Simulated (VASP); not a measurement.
Runs of VASP 6.6.1 on TiGe. The structure is cubic, space group F-43m (No. 216). The conventional cell has a = 5.762 Å, b = 5.762 Å, c = 5.762 Å, α = 90.00°, β = 90.00°, γ = 90.00°. Around Ti (site symmetry -43m) lie 4 Ge at 2.49 Å. Ge (site symmetry -43m) is surrounded by 4 Ti at 2.49 Å. The cell comes from a database or a generator and needn't be the stable form of this composition.

```tsv
task	cell	k mesh	cutoff (eV)	smearing	gap on the mesh (eV)	pressure (GPa)
single point	F-43m, 23.91 Å³/atom	10 × 10 × 10	520	gaussian 0.01 eV	0.15	0.1
single point	F-43m, 23.91 Å³/atom	6 × 6 × 6	520	gaussian 0.1 eV	0.16	0.0
relaxation of cell and atoms	relaxed	6 × 6 × 6	600	gaussian 0.1 eV	0.15	0.1
relaxation of cell and atoms	relaxed	10 × 10 × 10	600	gaussian 0.01 eV	0.15	0.0
single point	F-43m, 34.07 Å³/atom	6 × 6 × 6	520	gaussian 0.1 eV	(a)	-11.5
```

Alike in all rows: level PBEsol; potentials or basis VASP PAW PBE potentials, release 64 (Ti_sv, Ge_d); no spin polarisation.

Problem. Fill in the values left out.

Solution. (a) 0.42.

Caveats: the PAW data sets were made with another functional, which shifts forces and pressure a little; the volume moved by over 15 % at a fixed basis, so the end points are rough (some runs); the relaxation stopped at its first step, so nothing moved (some runs).

A k mesh can miss the band edges, and the runs leave out spin-orbit coupling on Ge.

Wall-clock times with 2 atoms in the input: PBEsol single point (3 runs), 15 to 37 s each; PBEsol cell relaxation (2 runs), 47 to 84 s each. They ran on one MPI rank of Intel Xeon Platinum 8488C (Sapphire Rapids). Launch command: `mpirun -np 1 vasp_std > vasp.out`. This isn't a like-for-like benchmark. The hosts were shared with other jobs, which can slow a run.
